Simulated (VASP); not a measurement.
Output of a VASP run:

OUTCAR:
```
 ion  position               nearest neighbor table
   1  0.250  0.250  0.250-   3 2.88   3 2.88   3 2.88   3 2.88   2 3.33   2 3.33   2 3.33   2 3.33
                             2 3.33   2 3.33
   2  0.750  0.750  0.750-   3 2.88   3 2.88   3 2.88   3 2.88   1 3.33   1 3.33   1 3.33   1 3.33
                             1 3.33   1 3.33
   3  0.000  0.000  0.000-   2 2.88   2 2.88   2 2.88   1 2.88   2 2.88   1 2.88   1 2.88   1 2.88
  LATTYP: Found a face centered cubic cell.
 ALAT       =     6.6506204054
 Subroutine PRICEL returns:
 Original cell was already a primitive cell.
 Subroutine GETGRP returns: Found 48 space group operations
The static configuration has the point symmetry O_h .
The dynamic configuration has the point symmetry O_h .
The overall configuration has the point symmetry O_h .
 Subroutine INISYM returns: Found 48 space group operations
 Subroutine IBZKPT returns following result:
 Found     20 irreducible k-points:

 Following reciprocal coordinates:
            Coordinates               Weight
  0.000000  0.000000  0.000000      1.000000
  0.142857  0.000000  0.000000      8.000000
  0.285714  0.000000  0.000000      8.000000
  0.428571  0.000000  0.000000      8.000000
  0.142857  0.142857  0.000000      6.000000
  0.285714  0.142857  0.000000     24.000000
  0.428571  0.142857  0.000000     24.000000
 -0.428571  0.142857  0.000000     24.000000
 -0.285714  0.142857  0.000000     24.000000
 -0.142857  0.142857  0.000000     12.000000
  0.285714  0.285714  0.000000      6.000000
  0.428571  0.285714  0.000000     24.000000
 -0.428571  0.285714  0.000000     24.000000
 -0.285714  0.285714  0.000000     12.000000
  0.428571  0.428571  0.000000      6.000000
 -0.428571  0.428571  0.000000     12.000000
  0.428571  0.285714  0.142857     24.000000
 -0.428571  0.285714  0.142857     48.000000
 -0.428571  0.428571  0.142857     24.000000
 -0.285714  0.428571  0.142857     24.000000
   k-points           NKPTS =     20   k-points in BZ     NKDIM =     20   number of bands    NBANDS=     26
   number of dos      NEDOS =    301   number of ions     NIONS =      3
   total plane-waves  NPLWV =  32768
   dimension x,y,z NGX =    32 NGY =   32 NGZ =   32
   dimension x,y,z NGXF=    64 NGYF=   64 NGZF=   64
   ions per type =               2   1
   PREC   = accura    normal or accurate (medium, high low for compatibility)
   ISTART =      0    job   : 0-new  1-cont  2-samecut
   ICHARG =      2    charge: 1-file 2-atom 10-const
   ISPIN  =      1    spin polarized calculation?
   LNONCOLLINEAR =      T non collinear calculations
   LSORBIT =      T    spin-orbit coupling
   INIWAV =      1    electr: 0-lowe 1-rand  2-diag
   ENCUT  =  400.0 eV  29.40 Ry    5.42 a.u.   7.67  7.67  7.67*2*pi/ulx,y,z
   NELM   =    100;   NELMIN=  2; NELMDL= -5     # of ELM steps
   EDIFF  = 0.1E-05   stopping-criterion for ELM
   LREAL  =      F    real-space projection
   NLSPLINE    = F    spline interpolate recip. space projectors
   LMAXMIX     =    4 max onsite mixed and CHGCAR
   VOSKOWN=      0    Vosko Wilk Nusair interpolation
   EDIFFG = 0.1E-04   stopping-criterion for IOM
   NSW    =      0    number of steps for IOM
   NBLOCK =      1;   KBLOCK =      1    inner block; outer block
   IBRION =     -1    ionic relax: 0-MD 1-quasi-New 2-CG
   NFREE  =      0    steps in history (QN), initial steepest desc. (CG)
   ISIF   =      2    stress and relaxation
   ISYM   =      2    0-nonsym 1-usesym 2-fastsym
   TEIN   =    0.0    initial temperature
   TEBEG  =    0.0;   TEEND  =   0.0 temperature during run
   SMASS  =  -3.00    Nose mass-parameter (am)
   PSTRESS=    0.0 pullay stress
   NELECT =      18.0000    total number of electrons
   EFERMI =   0.00;   METHOD = LEGACY
   ISMEAR =     0;   SIGMA  =   0.05  broadening in eV -4-tet -1-fermi 0-gaus
   IALGO  =     38    algorithm
   LDIAG  =      T    sub-space diagonalisation (order eigenvalues)
   IMIX   =      4    mixing-type and parameters
     AMIX     =   0.40;   BMIX     =  1.00
     AMIX_MAG =   1.60;   BMIX_MAG =  1.00
     AMIN     =   0.10
...
```

### OSZICAR
```
       N       E                     dE             d eps       ncg     rms          rms(c)
DAV:   1     0.113430394488E+03    0.11343E+03   -0.72655E+03  1040   0.127E+03
DAV:   2     0.350088005653E+01   -0.10993E+03   -0.10696E+03  1066   0.325E+02
DAV:   3    -0.892206933931E+01   -0.12423E+02   -0.12136E+02  1286   0.117E+02
DAV:   4    -0.935666272463E+01   -0.43459E+00   -0.43405E+00  1216   0.246E+01
DAV:   5    -0.937285448677E+01   -0.16192E-01   -0.16191E-01  1580   0.435E+00    0.366E+00
DAV:   6    -0.907188873218E+01    0.30097E+00   -0.30588E-01  1262   0.242E+00    0.200E+00
DAV:   7    -0.898823384598E+01    0.83655E-01   -0.21089E-01  1212   0.306E+00    0.107E+00
DAV:   8    -0.898760813252E+01    0.62571E-03   -0.10825E-02  1246   0.105E+00    0.411E-01
DAV:   9    -0.898692755089E+01    0.68058E-03   -0.32695E-03  1296   0.827E-01    0.813E-02
DAV:  10    -0.898683706821E+01    0.90483E-04   -0.52746E-04  1254   0.390E-01    0.357E-02
DAV:  11    -0.898683788262E+01   -0.81441E-06   -0.25195E-05  1406   0.497E-02    0.127E-02
DAV:  12    -0.898683864685E+01   -0.76423E-06   -0.14326E-06  1096   0.112E-02
   1 F= -.89868386E+01 E0= -.89864422E+01  d E =-.792926E-03  mag=    -0.0000     0.0000    -0.0000
       N       E                     dE             ncg
       N       E                     dE             ncg
       N       E                     dE             ncg
```

File OUTCAR:
```
------------------------ aborting loop because EDIFF is reached ----------------------------------------
  FORCE on cell =-STRESS in cart. coord.  units (eV):
  Direction    XX          YY          ZZ          XY          YZ          ZX
  --------------------------------------------------------------------------------------
  Total       -0.0183267     -0.0183267     -0.0183267     -0.0000000     -0.0000000      0.0000000
  in kB       -0.3992706     -0.3992706     -0.3992706     -0.0000000     -0.0000000      0.0000000
  external PRESSURE =      -0.3992706 kB  Pullay stress =       0.0000000 kB
  volume of cell :       73.54
      direct lattice vectors                 reciprocal lattice vectors
     0.000000000  3.325310203  3.325310203    -0.150361912  0.150361912  0.150361912
     3.325310203  0.000000000  3.325310203     0.150361912 -0.150361912  0.150361912
     3.325310203  3.325310203  0.000000000     0.150361912  0.150361912 -0.150361912
  FREE ENERGIE OF THE ION-ELECTRON SYSTEM (eV)
  ---------------------------------------------------
  free  energy   TOTEN  =        -8.9868386468 eV

  energy  without entropy=       -8.9860457212  energy(sigma->0) =       -8.98644218

 Ion:    1  E_soc:     -0.0001042

 Ion:    2  E_soc:     -0.0001042

 Ion:    3  E_soc:     -0.1216458
```
(Selected blocks of OUTCAR.)

POSCAR:
```
Mg2Sn
1
   -0.0000000000     3.3253102027     3.3253102027
    3.3253102027     0.0000000000     3.3253102027
    3.3253102027     3.3253102027    -0.0000000000
Mg Sn
2 1
Direct
  0.2500000000   0.2500000000   0.2500000000
  0.7500000000   0.7500000000   0.7500000000
  0.0000000000   0.0000000000   1.0000000000
```

Reconstruct the remaining input files.

This is not unique; one that fits is the input of the run itself, LDA (Ceperley-Alder, Perdew-Zunger) with spin-orbit coupling, plane waves, VASP's LDA PAW potentials (set 64).

File KPOINTS_OPT:
```
k-points along high-symmetry lines
8
Line-mode
Reciprocal
  0.000000   0.000000   0.000000 ! GAMMA
  0.500000   0.000000   0.500000 ! X

  0.500000   0.000000   0.500000 ! X
  0.625000   0.250000   0.625000 ! U

  0.375000   0.375000   0.750000 ! K
  0.000000   0.000000   0.000000 ! GAMMA

  0.000000   0.000000   0.000000 ! GAMMA
  0.500000   0.500000   0.500000 ! L

  0.500000   0.500000   0.500000 ! L
  0.500000   0.250000   0.750000 ! W

  0.500000   0.250000   0.750000 ! W
  0.500000   0.000000   0.500000 ! X
```

**INCAR**
```
! general
SYSTEM     = Mg2Sn
PREC       = Accurate
ENCUT      = 400   ! plane-wave cut-off (eV)
LREAL      = F   ! projection in real space or not
LASPH      = T   ! aspherical one-centre terms

! electronic loop
EDIFF      = 1E-6
NELM       = 100   ! most electronic steps
ALGO       = Normal
LMAXMIX    = 4

! smearing
ISMEAR     = 0
SIGMA      = 0.05   ! width (eV)

! functional
GGA_COMPAT = F

! spin
MAGMOM     = 9*0
LSORBIT    = T

! output
LWAVE      = F
LCHARG     = F
```

File KPOINTS:
```
kpoints
0
gamma
 7 7 7
```

POTCAR, in this order: Mg Sn_d (LDA.64 set). Program: vasp_ncl.

The compound is Mg2Sn in the antifluorite structure. It was relaxed first.
